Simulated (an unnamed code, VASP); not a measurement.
# Cu (Cu strained to the junction's net): VASP beside the unnamed code

One calculation is typed for both programs; each brings its own data sets. How far apart do they land? The structure shown is the end of the unnamed-code relaxation below.

Main program and level: unnamed code; plane waves, with VASP 6.6.1 beside it; PBE.

## (1) The starting structure

The structure is tetragonal, space group I4/mmm (No. 139). The conventional cell has a = 2.560 Å, b = 2.560 Å, c = 3.637 Å, α = 90.00°, β = 90.00°, γ = 90.00°. Nearest to Cu lie 12 Cu at 2.56 to 2.57 Å.

## (2) the unnamed code: relaxation, PBE

The unnamed code runs on its default PAW (the set named soft_2) files.

This run makes the geometry at which the two programs are then compared.

input.yaml

```yaml
crystal:
  lattice:
    - [3.62, 0.0, 0.0]
    - [0.0, 3.62, 0.0]
    - [0.0, 0.0, 3.637]
  atoms:
    - { symbol: Cu, position: [0.0, 0.0, 0.0] }
    - { symbol: Cu, position: [0.5, 0.5, 0.0] }
    - { symbol: Cu, position: [0.5, 0.0, 0.5] }
    - { symbol: Cu, position: [0.0, 0.5, 0.5] }
kpoints:
  mp_grid: { grid: [10, 10, 9] }
scf:
  occupations: { method: fermi_dirac, width: 0.1 }
  max_iter: 150
hamiltonian:
  xc: pbe
relax:
  f_tol: 0.01
  max_steps: 40
  cell: { fix: [a, b, angles] }
```

Command:

```bash
$ dft run input.yaml --threads 8 --pin off --max-ram 24576MiB --backend cpu --events-out ev --progress --plain --runs-dir out
```

Numbers of over 12 decimals in the logs are rounded to 6 here.

Log:

```text
Engine: dft, aarch64-unknown-linux-gnu
Pseudopotentials: kind: paw
Pseudopotential: Cu, paw, valence charge 19, recommended cutoff 420 eV (normal), Cu.paw
Functional definition: PBE
  parameter kappa = 0.804
  parameter beta = 0.066725
  exchange = pbe_x(kappa = kappa, mu = beta*pi^2/3)
  correlation = pbe_c(beta = beta)
Crystal: 4 atoms, lattice volume = 47.661 Å³
Basis set: ecut = 420 eV, 925 PW (Γ), exchange–correlation on 50×50×50 points (8 copies of the dense FFT grid, shifted against one another)
Bands: 46, of which v1, the nominal top of the filled ones, is band 38 counted from 1 (37 counted from 0)
Symmetry: 64 space group operations
Space group: I4/mmm (ITA 139), of the structure as read, at distance tolerance 3.6e-5 Å
k-points: 105 of 900
Non-local potential: Cu, projectors of the file, l = 0: 3, l = 1: 2, l = 2: 3, l = 3: 1
PAW form: soft (Blöchl's): semilocal exchange-correlation on the pseudo side does not see the compensation charge
PAW one-centre angular grid: Cu, 590 points (default); XC on 64 Gauss nodes
Initial density: superposition of atomic densities (neutral atoms: chi_scale 0, normalization atom), corrected by the library's trained network
Initial wavefunctions: pseudopotential atomic-orbital guess
Functional: x = pbe(κ = 0.804, μ = 0.219515), c = pbe(β = 0.066725)
SCF iter   1: F=—  HF=-26500.714828 eV  |F-HF|=—  |Δ(HF+E_count)|=         —  Δρ=7.47e-4  dr2=5.77e-5  ethr=1.77e-3  ⟨swp⟩=5.2  Hψ=15131  notcnv=0  defer=101
preconditioner: auto → Kerker (q_TF=auto, 2.949 Å⁻¹)  [metal: Δε(μ)=0.101 eV  Ē_g=10.423 eV  σ=0.100 eV  W_gap=0.24  n_scr=18 (ndim 8)  ℏωp=35.7 eV  f_vac=0.000  D(μ)=1.33/eV (n_scr^D=6)]
SCF iter   2: F=—  HF=-26500.715296 eV  |F-HF|=—  |Δ(HF+E_count)|=   4.68e-4  Δρ=4.28e-4  dr2=2.17e-5  ethr=7.59e-8  ⟨swp⟩=3.1  Hψ=12656  notcnv=0  defer=111
SCF iter   3: F=—  HF=-26500.715344 eV  |F-HF|=—  |Δ(HF+E_count)|=   4.81e-5  Δρ=2.35e-4  dr2=6.58e-6  ethr=2.86e-8  ⟨swp⟩=2.1  Hψ=6645  notcnv=0  defer=111
SCF iter   4: F=—  HF=-26500.715363 eV  |F-HF|=—  |Δ(HF+E_count)|=   1.96e-5  Δρ=2.54e-5  dr2=1.87e-7  ethr=8.66e-9  ⟨swp⟩=2.0  Hψ=6799  notcnv=0  defer=111
iter 5 did not close the SCF: its close was put off for the readings that it lacked (scf_convergence_deferred on its scf_iter line)
SCF iter   5: F=-26500.715363 eV  HF=-26500.715363 eV  |F-HF|=8.22e-9  |Δ(HF+E_count)|=   1.08e-7  Δρ=1.15e-5  dr2=4.25e-8  ethr=2.46e-10  ⟨swp⟩=2.0  Hψ=6590  notcnv=0  defer=111
SCF iter   6: F=-26500.715363 eV  HF=-26500.715363 eV  |F-HF|=6.15e-10  |Δ(HF+E_count)|=   7.85e-9  Δρ=2.09e-6  dr2=1.26e-9  ethr=5.59e-11  ⟨swp⟩=2.5  Hψ=14500  notcnv=0
SCF 1 converged in 6 iterations: F = -26500.715363 eV  dr2 = 1.26e-9
  greatest PAW one-centre occupation: 1.000 electrons in one spin orbital (limit 2), on the Cu atom at site 3 (counted from 0), in its partial waves of l = 0
relax step   1: F+E_penalty+E_count = -26500.71536336 eV  Δ(F+E_penalty+E_count) = +0.000e0 eV  max|allowed force component| = 3.476e-29 eV/Å  Δτ_max = 0.0000 Å  P = +0.440 GPa  Ω = 47.661 Å³  fix = [a, b, alpha, beta, gamma]  reactions: a +0.651, b +0.651 GPa  (6 SCF iters, dr2 threshold 1.00e-7 eV, accepted)
Initial density: handed on by an earlier stage of this run
Initial wavefunctions: pseudopotential atomic-orbital guess (no wavefunctions were taken with the density)
iter 1 solved again at ethr=5.35e-10 eV; its pass at ethr=3.10e-3 eV (dr2=4.06e-7 eV) is discarded
SCF iter   1: F=—  HF=-26500.715363 eV  |F-HF|=—  |Δ(HF+E_count)|=         —  Δρ=2.15e-6  dr2=1.35e-9  ethr=5.35e-10  ⟨swp⟩=4.3  Hψ=33268  notcnv=0
preconditioner: auto → Kerker (q_TF=auto, 2.949 Å⁻¹)  [metal: Δε(μ)=0.101 eV  Ē_g=10.424 eV  σ=0.100 eV  W_gap=0.24  n_scr=18 (ndim 8)  ℏωp=35.7 eV  f_vac=0.000  D(μ)=1.33/eV (n_scr^D=6)]
SCF iter   2: F=—  HF=-26500.715363 eV  |F-HF|=—  |Δ(HF+E_count)|=   1.90e-8  Δρ=1.80e-6  dr2=7.16e-10  ethr=1.78e-12  ⟨swp⟩=2.2  Hψ=8910  notcnv=0
[...]
SCF iter   4: F=—  HF=-26500.715363 eV  |F-HF|=—  |Δ(HF+E_count)|=  5.09e-11  Δρ=1.29e-7  dr2=4.42e-12  ethr=1.00e-12  ⟨swp⟩=1.0  Hψ=4830  notcnv=0
iter 5 did not close the SCF: its close was put off for the readings that it lacked (scf_convergence_deferred on its scf_iter line)
SCF iter   5: F=-26500.715363 eV  HF=-26500.715363 eV  |F-HF|=7.28e-12  |Δ(HF+E_count)|=  2.18e-11  Δρ=8.77e-8  dr2=3.00e-12  ethr=1.00e-12  ⟨swp⟩=1.0  Hψ=4830  notcnv=0
iter 6 did not close the SCF: its close was put off for the readings that it lacked (scf_convergence_deferred on its scf_iter line)
SCF iter   6: F=-26500.715363 eV  HF=-26500.715363 eV  |F-HF|=7.28e-12  |Δ(HF+E_count)|=  3.64e-12  Δρ=3.36e-8  dr2=3.23e-13  ethr=1.00e-12  ⟨swp⟩=1.0  Hψ=4830  notcnv=0
iter 7 did not close the SCF: its close was put off for the readings that it lacked (scf_convergence_deferred on its scf_iter line)
SCF iter   7: F=-26500.715363 eV  HF=-26500.715363 eV  |F-HF|=3.64e-12  |Δ(HF+E_count)|=  7.28e-12  Δρ=2.03e-9  dr2=7.24e-16  ethr=1.00e-12  ⟨swp⟩=1.0  Hψ=4830  notcnv=0
iter 8 did not close the SCF: its close was put off for the readings that it lacked (scf_convergence_deferred on its scf_iter line)
SCF iter   8: F=-26500.715363 eV  HF=-26500.715363 eV  |F-HF|=7.28e-12  |Δ(HF+E_count)|=  7.28e-12  Δρ=7.68e-10  dr2=1.32e-16  ethr=1.00e-12  ⟨swp⟩=1.0  Hψ=4830  notcnv=0
SCF iter   9: F=-26500.715363 eV  HF=-26500.715363 eV  |F-HF|=0.00e0  |Δ(HF+E_count)|=    0.00e0  Δρ=1.35e-10  dr2=4.54e-18  ethr=1.00e-12  ⟨swp⟩=1.2  Hψ=10340  notcnv=0
SCF 2 converged in 9 iterations: F = -26500.715363 eV  dr2 = 4.54e-18
relax step   2: F+E_penalty+E_count = -26500.71536336 eV  Δ(F+E_penalty+E_count) = -1.161e-9 eV  max|allowed force component| = 5.340e-29 eV/Å  Δτ_max = 0.0000 Å  P = +0.440 GPa  Ω = 47.661 Å³  fix = [a, b, alpha, beta, gamma]  reactions: a +0.651, b +0.651 GPa  stress off target by 1.84e-2 GPa on what of the cell is left free  SCF on the basis re-selected at this cell (its energy is not comparable with the rows above)  (9 SCF iters)
basis re-selected at this cell: Δ(F+E_penalty+E_count) = -1.161e-9 eV, ΔP = -0.000 GPa vs the last step (what re-selecting the basis moved, of the pressure what is left beyond the Pulay correction that the steps carried, after the strain that the cell walked since its last selection, with what the two solves' SCF thresholds leave and, on support functions, any second-order correction that the steps lacked; it is no m [...]
SCF converged after 9 iterations
Free energy (F): -26500.715363 eV
Harris-Foulkes:  -26500.715363 eV  (|F-HF|=0.00e0)
Internal energy: -26500.672604 eV  (E = F + TS)
E sigma→0 (E₀):  -26500.693984 eV
Entropy (-TS):   -0.042760 eV (-10.690 meV/atom)
Fermi energy:    16.596893 eV
--- Per-component energies (eV) ---
  E_band       = -1450.325791
  E_kinetic    = 1199.291033
  E_local      = -16265.653620  (includes V_loc(G=0)·N_el)
  E_nonlocal   = 1559.152220
  E_hartree    = 7163.069404
  E_xc         = -358.070416
  E_vxc        = -462.071842  (∫ρ·V_xc dr)
  E_paw        = -6651.412608  (= ΣΔE_a)
  E_vpaw       = -1807.183569  (= ΣTr[D̂ρ^β])
  E_aug_tail   = 0.001179  (compensation charges beyond the density's cutoff)
  E_ewald      = -13147.049796
  E_smearing   = -0.042760  (= −TS)
  E_closure    = -0.000000  (closes the sum)
  Σ components = -26500.715363   (vs F -26500.715363, Δ=0.00e0)
--- Forces (eV/Å), atoms counted from 1 ---
  atom   1  Cu    -0.00000000     0.00000000     0.00000000
  atom   2  Cu     0.00000000     0.00000000    -0.00000000
  atom   3  Cu     0.00000000     0.00000000     0.00000000
  atom   4  Cu    -0.00000000     0.00000000     0.00000000
  max |Σ_I F_I| component: 1.42e-28 eV/Å
--- Stress (GPa, compression-positive) ---
        0.650734      -0.000000      -0.000000
       -0.000000       0.650734       0.000000
       -0.000000       0.000000       0.018424
  P = ⅓ Tr σ = 0.4400 GPa (4.400 kbar)
--- Relaxed structure (1 steps of the walk, 1 accepted, 1 SCFs on fresh bases) ---
  F+E_penalty+E_count = -26500.71536336 eV   max|allowed force component| = 5.340e-29 eV/Å   (the final SCF, on the basis selected at the relaxed cell)
  cell:  # Å, volume = 47.6607 Å³
    - [3.62, 0.0, 0.0]
    - [0.0, 3.62, 0.0]
    - [0.0, 0.0, 3.637]
  atoms:
    - { symbol: Cu, position: [0.0, 0.0, 0.0] }
    - { symbol: Cu, position: [0.5, 0.5, 0.0] }
    - { symbol: Cu, position: [0.5, 0.0, 0.500000] }
    - { symbol: Cu, position: [0.0, 0.5, 0.500000] }
```

Wall time 4.3 s (8 threads of Arm Neoverse V2, shared host); peak memory 0.52 GiB.

## (3) VASP: single point, PBE

The same cell, functional, mesh and smearing now go to VASP, with its own data sets.

Lines of VASP's logs that name or quote its potential files are left out.

INCAR

```
SYSTEM = Cu
PREC = Accurate
ENCUT = 600
EDIFF = 1E-06
NELM = 120
ISMEAR = -1
SIGMA = 0.1
LREAL = .FALSE.
ALGO = Normal
GGA = PE
NBANDS = 28
LASPH = .TRUE.
LORBIT = 11
LWAVE = .FALSE.
LCHARG = .FALSE.
ISIF = 2
GGA_COMPAT = .FALSE.
```

POSCAR

```
Cu
1.0
    3.6200000000      0.0000000000      0.0000000000
    0.0000000000      3.6200000000      0.0000000000
    0.0000000000      0.0000000000      3.6370000000
Cu
4
Direct
    0.0000000000      0.0000000000      0.0000000000
    0.5000000000      0.5000000000      0.0000000000
    0.5000000000      0.0000000000      0.5000000000
    0.0000000000      0.5000000000      0.5000000000
```

KPOINTS

```
Automatic mesh
0
Gamma
10 10 9
0 0 0
```

The projector-augmented-wave data sets are Cu (PBE family, release 64).

Command:

```bash
$ mpirun -np 1 vasp_std
```

Log:

```text
[banner, memory and clock lines left out]
running    1 mpi-ranks, on    1 nodes
 distrk:  each k-point on    1 cores,    1 groups
 distr:  one band on    1 cores,    1 groups

 POSCAR found type information on POSCAR Cu
 POSCAR found :  1 types and       4 ions
 LDA part: xc-table for (Slater+PW92), standard interpolation
 POSCAR, INCAR and KPOINTS ok, starting setup
 FFT: planning ... GRIDC
 FFT: planning ... GRID_SOFT
 FFT: planning ... GRID
 WAVECAR not read
 entering main loop
       N       E                     dE             d eps       ncg     rms          rms(c)
DAV:   1     0.350261040676E+03    0.35026E+03   -0.22134E+04  6128   0.314E+03
DAV:   2     0.118962856796E+02   -0.33836E+03   -0.32930E+03  5880   0.434E+02
DAV:   3    -0.177867001763E+02   -0.29683E+02   -0.28357E+02  6192   0.185E+02
DAV:   4    -0.185303114316E+02   -0.74361E+00   -0.74175E+00  6568   0.391E+01
DAV:   5    -0.185395645699E+02   -0.92531E-02   -0.92524E-02  7372   0.423E+00    0.154E+01
DAV:   6    -0.163611135392E+02    0.21785E+01   -0.33904E+01  6316   0.126E+02    0.782E+00
DAV:   7    -0.149684628894E+02    0.13927E+01   -0.62798E+00  6512   0.529E+01    0.989E-01
DAV:   8    -0.149386871626E+02    0.29776E-01   -0.96650E-02  7440   0.381E+00    0.787E-01
DAV:   9    -0.149278341941E+02    0.10853E-01   -0.27130E-02  6448   0.354E+00    0.285E-02
DAV:  10    -0.149279803642E+02   -0.14617E-03   -0.11828E-03  7484   0.397E-01    0.157E-02
DAV:  11    -0.149279777384E+02    0.26257E-05   -0.26598E-05  7200   0.696E-02    0.523E-03
DAV:  12    -0.149279809791E+02   -0.32406E-05   -0.10918E-06  4068   0.139E-02    0.984E-04
DAV:  13    -0.149279813512E+02   -0.37208E-06   -0.21573E-07  3348   0.606E-03
   1 F= -.14927981E+02 E0= -.14906633E+02  d E =-.426974E-01
```

Parts of OUTCAR (step 3):

```text
ion  position               nearest neighbor table
   1  0.000  0.000  0.000-   2 2.56   2 2.56   2 2.56   2 2.56   4 2.57   3 2.57   4 2.57   4 2.57
                             4 2.57   3 2.57   3 2.57   3 2.57
   2  0.500  0.500  0.000-   1 2.56   1 2.56   1 2.56   1 2.56   4 2.57   3 2.57   3 2.57   3 2.57
                             4 2.57   4 2.57   4 2.57   3 2.57
   3  0.500  0.000  0.500-   4 2.56   4 2.56   4 2.56   4 2.56   2 2.57   2 2.57   2 2.57   2 2.57
                             1 2.57   1 2.57   1 2.57   1 2.57
   4  0.000  0.500  0.500-   3 2.56   3 2.56   3 2.56   3 2.56   2 2.57   1 2.57   2 2.57   1 2.57
                             2 2.57   1 2.57   2 2.57   1 2.57

  LATTYP: Found a simple tetragonal cell.
 ALAT       =     3.6200000000
 C/A-ratio  =     1.0046961326

 Subroutine GETGRP returns: Found 16 space group operations
 (whereof 16 operations were pure point group operations)

The static configuration has the point symmetry D_4h.

 Found    105 irreducible k-points:

   k-points           NKPTS =    105   k-points in BZ     NKDIM =    105   number of bands    NBANDS=     28

   dimension x,y,z NGX =    30 NGY =   30 NGZ =   30
   dimension x,y,z NGXF=    60 NGYF=   60 NGZF=   60

   ENCUT  =  600.0 eV  44.10 Ry    6.64 a.u.   7.23  7.23  7.26*2*pi/ulx,y,z

   NELECT =      44.0000    total number of electrons

 k-points in reciprocal lattice and weights: Automatic mesh
   0.00000000  0.00000000  0.00000000       0.001
   0.10000000  0.00000000  0.00000000       0.004
   0.20000000  0.00000000  0.00000000       0.004
   0.30000000  0.00000000  0.00000000       0.004
   0.40000000  0.00000000  0.00000000       0.004
   0.50000000  0.00000000  0.00000000       0.002
   0.10000000  0.10000000  0.00000000       0.004
   0.20000000  0.10000000  0.00000000       0.009
   0.30000000  0.10000000  0.00000000       0.009
[...]
0.50000000  0.40000000  0.44444444       0.009
   0.50000000  0.50000000  0.44444444       0.002

 average (electrostatic) potential at core
       1 -63.7963       2 -63.7963       3 -63.7963       4 -63.7963

 E-fermi :   7.4901

 k-point     1 :       0.0000    0.0000    0.0000
  band No.  band energies     occupation
    ...
     17       5.9747      2.00000
     18       5.9804      2.00000
     19       5.9804      2.00000
     20       5.9907      2.00000
     21       5.9907      2.00000
     22       8.9145      0.00000
     23       9.0140      0.00000
     24       9.0140      0.00000
     25      14.4443      0.00000
     26      14.5669      0.00000
    ...

 k-point     2 :       0.1000    0.0000    0.0000
  band No.  band energies     occupation
    ...
     17       5.8085      2.00000
     18       5.9260      2.00000
     19       5.9408      2.00000
     20       5.9749      2.00000
     21       5.9804      2.00000
     22       8.2981      0.00062
     23       9.2311      0.00000
     24       9.3267      0.00000
     25      14.4889      0.00000
     26      14.6116      0.00000
    ...

 k-point     3 :       0.2000    0.0000    0.0000
  band No.  band energies     occupation
    ...
     18       5.7894      2.00000
     19       5.8009      2.00000
     20       5.9755      2.00000
     21       5.9801      2.00000
     22       6.9370      1.99211
     23      10.0109      0.00000
     24      10.1019      0.00000
     25      14.6287      0.00000
     26      14.7518      0.00000
     27      17.6270      0.00000
    ...

  Total        0.3557098      0.3557098      0.1783460      0.0000000      0.0000000     -0.0000000
  in kB       11.9576536     11.9576536      5.9953374      0.0000000      0.0000000     -0.0000000
  external PRESSURE =       9.9702149 kB  Pullay stress =       0.0000000 kB

  energy-cutoff  :      600.00
  volume of cell :       47.66
      direct lattice vectors                 reciprocal lattice vectors
     3.620000000  0.000000000  0.000000000     0.276243094  0.000000000  0.000000000
     0.000000000  3.620000000  0.000000000     0.000000000  0.276243094  0.000000000
     0.000000000  0.000000000  3.637000000     0.000000000  0.000000000  0.274951883

 POSITION                                       TOTAL-FORCE (eV/Angst)
 -----------------------------------------------------------------------------------
      0.00000      0.00000      0.00000         0.000000      0.000000      0.000000
      1.81000      1.81000      0.00000         0.000000     -0.000000     -0.000000
      1.81000      0.00000      1.81850        -0.000000     -0.000000      0.000000
      0.00000      1.81000      1.81850        -0.000000      0.000000     -0.000000
 -----------------------------------------------------------------------------------
    total drift:                                0.000000      0.000000     -0.000000

  FREE ENERGIE OF THE ION-ELECTRON SYSTEM (eV)
  ---------------------------------------------------
  free  energy   TOTEN  =       -14.9279813512 eV

  energy  without entropy=      -14.8852839312  energy(sigma->0) =      -14.90663264

 total charge
# of ion       s       p       d       tot
------------------------------------------
    1        0.444   0.377   9.171   9.992
    2        0.444   0.377   9.171   9.992
    3        0.444   0.377   9.171   9.992
    4        0.444   0.377   9.171   9.992
--------------------------------------------------
tot          1.777   1.507  36.684  39.968

[... 3 further parts left out ...]
```

The run ends at a pressure of 1.00 GPa.

## (4) Differences

Known differences besides the potentials themselves: the data sets hold 76 valence electrons in the unnamed code (on its default PAW (the set named soft_2) files) and 44 in VASP; the cutoff is 420 eV in the unnamed code and 600 eV in VASP; the unnamed code's pressure holds a Pulay correction, VASP's none. Total energies have different zeros and are not compared.

Compared:

| quantity | unnamed code | VASP | difference |
| --- | --- | --- | --- |
| pressure (GPa) | 0.44 | 1.00 | -0.56 |

## (5) What came out

```
difference in pressure (single point, PBE) : -0.56 GPa
```

**Reading.** The difference in pressure is -0.56 GPa (single point, PBE), within the 1 GPa picked in this series as the mark of a large difference. The data sets hold unlike numbers of valence electrons (76 in the unnamed code and 44 in VASP), so part of the differences may come from the potentials. Such differences can come from data sets, numerical settings and the points named under the comparisons, not from the functional's error against experiment.

[Lines on the potential files, build, host, timing and source positions are cut from VASP's logs without a mark.]

[Logs are printed without paths, hosts, clocks, repeated set-up lines and the standing remarks that a program may print on its own settings, such as how far it seeks lower states.]

[Hosts, paths, dates, database ids (printed as entryN), source tags and the programs' standing remarks are cut or masked in the printed files.]

[VASP runs that did not converge can be left out without a line of their own.]
